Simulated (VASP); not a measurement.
Computed with LDA (Ceperley-Alder, Perdew-Zunger), VASP's LDA PAW potentials (set 64) (plane waves; VASP).

Input for VASP

**KPOINTS**
```
Automatic mesh
0
Gamma
9 9 9
0 0 0
```

### INCAR
```
# general
SYSTEM  = CrRh3
PREC    = Accurate
ENCUT   = 300
LREAL   = F
LASPH   = T

# electronic loop
EDIFF   = 1E-6
NELM    = 100
ALGO    = Normal
LMAXMIX = 4

# smearing
ISMEAR  = 0
SIGMA   = 0.2

# spin
ISPIN   = 2

# ions
ISIF    = 2

# output
LWAVE   = F
LCHARG  = F
LORBIT  = 11
```

### POSCAR
```
CrRh3
1
    3.7905500000     0.0000000000     0.0000000000
    0.0000000000     3.7905500000     0.0000000000
    0.0000000000     0.0000000000     3.7905500000
Cr Rh
1 3
Direct
  0.0000000000   0.0000000000   0.0000000000
  0.0000000000   0.5000000000   0.5000000000
  0.5000000000   0.0000000000   0.5000000000
  0.5000000000   0.5000000000   0.0000000000
```

POTCAR, in this order: Cr_pv Rh_pv (LDA.64 set). Program: vasp_std. The INCAR's line for the spin-polarised start is left out here.

The run wrote:

### OSZICAR
```
       N       E                     dE             d eps       ncg     rms          rms(c)
DAV:   1     0.538519386862E+03    0.53852E+03   -0.24869E+04  5604   0.124E+03
DAV:   2    -0.187487801856E+02   -0.55727E+03   -0.53673E+03  5476   0.445E+02
DAV:   3    -0.402037561436E+02   -0.21455E+02   -0.20713E+02  5587   0.978E+01
DAV:   4    -0.405481795323E+02   -0.34442E+00   -0.34318E+00  6524   0.116E+01
DAV:   5    -0.405546283115E+02   -0.64488E-02   -0.64459E-02  5662   0.150E+00    0.284E+01
DAV:   6    -0.694353997593E+02   -0.28881E+02   -0.23388E+02  5546   0.619E+01    0.728E+02
DAV:   7    -0.650296997839E+02    0.44057E+01   -0.53588E+00  5548   0.128E+01    0.103E+03
DAV:   8    -0.650463339805E+02   -0.16634E-01   -0.22538E+00  5491   0.247E+00    0.103E+03
DAV:   9    -0.429939591665E+02    0.22052E+02   -0.94763E+01  5584   0.354E+01    0.845E+01
DAV:  10    -0.383467925591E+02    0.46472E+01   -0.36053E+01  6595   0.698E+01    0.368E+01
DAV:  11    -0.370070898922E+02    0.13397E+01   -0.62376E+00  5430   0.110E+01    0.612E+01
DAV:  12    -0.369289254876E+02    0.78164E-01   -0.13369E-01  5240   0.232E+00    0.664E+01
DAV:  13    -0.369298668364E+02   -0.94135E-03   -0.10680E-01  5671   0.146E+00    0.677E+01
DAV:  14    -0.369312433701E+02   -0.13765E-02   -0.17996E-03  5463   0.235E-01    0.675E+01
DAV:  15    -0.369189311800E+02    0.12312E-01   -0.14941E-02  6159   0.514E-01    0.694E+01
DAV:  16    -0.368990675535E+02    0.19864E-01   -0.18314E-01  6177   0.173E+00    0.756E+01
DAV:  17    -0.368921784635E+02    0.68891E-02   -0.10512E-01  5889   0.160E+00    0.667E+01
DAV:  18    -0.368734472629E+02    0.18731E-01   -0.96093E-02  5350   0.134E+00    0.616E+01
DAV:  19    -0.368955898964E+02   -0.22143E-01   -0.67882E-02  5200   0.154E+00    0.290E+01
DAV:  20    -0.369230798361E+02   -0.27490E-01   -0.12460E-01  5809   0.152E+00    0.115E+01
DAV:  21    -0.368928020511E+02    0.30278E-01   -0.19844E-02  5214   0.664E-01    0.747E+00
DAV:  22    -0.368709531651E+02    0.21849E-01   -0.12690E-02  5214   0.687E-01    0.585E+00
DAV:  23    -0.368591898194E+02    0.11763E-01   -0.31643E-02  5198   0.919E-01    0.592E+00
DAV:  24    -0.368594795353E+02   -0.28972E-03   -0.15761E-03  5530   0.202E-01    0.615E+00
DAV:  25    -0.368592375987E+02    0.24194E-03   -0.30015E-04  5020   0.104E-01    0.605E+00
DAV:  26    -0.368592449281E+02   -0.73294E-05   -0.27664E-05  4828   0.318E-02    0.610E+00
DAV:  27    -0.368592573791E+02   -0.12451E-04   -0.15388E-05  4776   0.182E-02    0.612E+00
DAV:  28    -0.368592484707E+02    0.89084E-05   -0.66992E-06  4620   0.161E-02    0.598E+00
DAV:  29    -0.368592538897E+02   -0.54190E-05   -0.41281E-05  4648   0.322E-02    0.554E+00
DAV:  30    -0.368592930193E+02   -0.39130E-04   -0.22257E-04  5471   0.609E-02    0.381E+00
DAV:  31    -0.368592716680E+02    0.21351E-04   -0.40240E-05  4680   0.367E-02    0.213E+00
DAV:  32    -0.368592650530E+02    0.66150E-05   -0.18996E-05  4745   0.262E-02    0.863E-01
DAV:  33    -0.368592590536E+02    0.59994E-05   -0.28723E-05  4771   0.232E-02    0.310E-01
DAV:  34    -0.368592593818E+02   -0.32811E-06   -0.11293E-06  3313   0.739E-03
   1 F= -.36859259E+02 E0= -.36800911E+02  d E =-.116697E+00  mag=    -0.0002
```

**OUTCAR**
```
------------------------ aborting loop because EDIFF is reached ----------------------------------------
  FORCE on cell =-STRESS in cart. coord.  units (eV):
  Direction    XX          YY          ZZ          XY          YZ          ZX
  --------------------------------------------------------------------------------------
  Total       -6.3389508     -6.3389508     -6.3389508     -0.0000000     -0.0000000      0.0000000
  in kB     -186.4752826   -186.4752826   -186.4752826     -0.0000000     -0.0000000      0.0000000
  external PRESSURE =    -186.4752826 kB  Pullay stress =       0.0000000 kB
  volume of cell :       54.46
      direct lattice vectors                 reciprocal lattice vectors
     3.790550000  0.000000000  0.000000000     0.263813958  0.000000000  0.000000000
     0.000000000  3.790550000  0.000000000     0.000000000  0.263813958  0.000000000
     0.000000000  0.000000000  3.790550000     0.000000000  0.000000000  0.263813958
 POSITION                                       TOTAL-FORCE (eV/Angst)
 -----------------------------------------------------------------------------------
      0.00000      0.00000      0.00000         0.000000      0.000000      0.000000
      0.00000      1.89528      1.89528         0.000000      0.000000      0.000000
      1.89528      0.00000      1.89528         0.000000      0.000000      0.000000
      1.89528      1.89528      0.00000         0.000000      0.000000      0.000000
 -----------------------------------------------------------------------------------
    total drift:                                0.000000     -0.000000     -0.000000
  FREE ENERGIE OF THE ION-ELECTRON SYSTEM (eV)
  ---------------------------------------------------
  free  energy   TOTEN  =       -36.8592593818 eV

  energy  without entropy=      -36.7425626811  energy(sigma->0) =      -36.80091103

 total charge

# of ion       s       p       d       tot
------------------------------------------
    1        0.361   6.291   4.061  10.712
    2        0.431   6.315   7.060  13.805
    3        0.431   6.315   7.060  13.805
    4        0.431   6.315   7.060  13.805
--------------------------------------------------
tot          1.654  25.234  25.240  52.129

 magnetization (x)

# of ion       s       p       d       tot
------------------------------------------
    1        0.000   0.000   0.001   0.001
    2       -0.000  -0.000  -0.000  -0.000
    3       -0.000  -0.000  -0.000  -0.000
    4       -0.000  -0.000  -0.000  -0.000
--------------------------------------------------
tot         -0.000   0.000   0.001   0.001
```
(Selected blocks of OUTCAR.)

At this cut-off the stress carries a Pulay error, which pulls relaxed volumes low. The run has a spin-polarised start. Other spin orders were not tried in this run.

The structure comes from a computed database's CrRh3 entry (Pm-3m); how it stands against other phases isn't given here. The cell was not relaxed at this level.
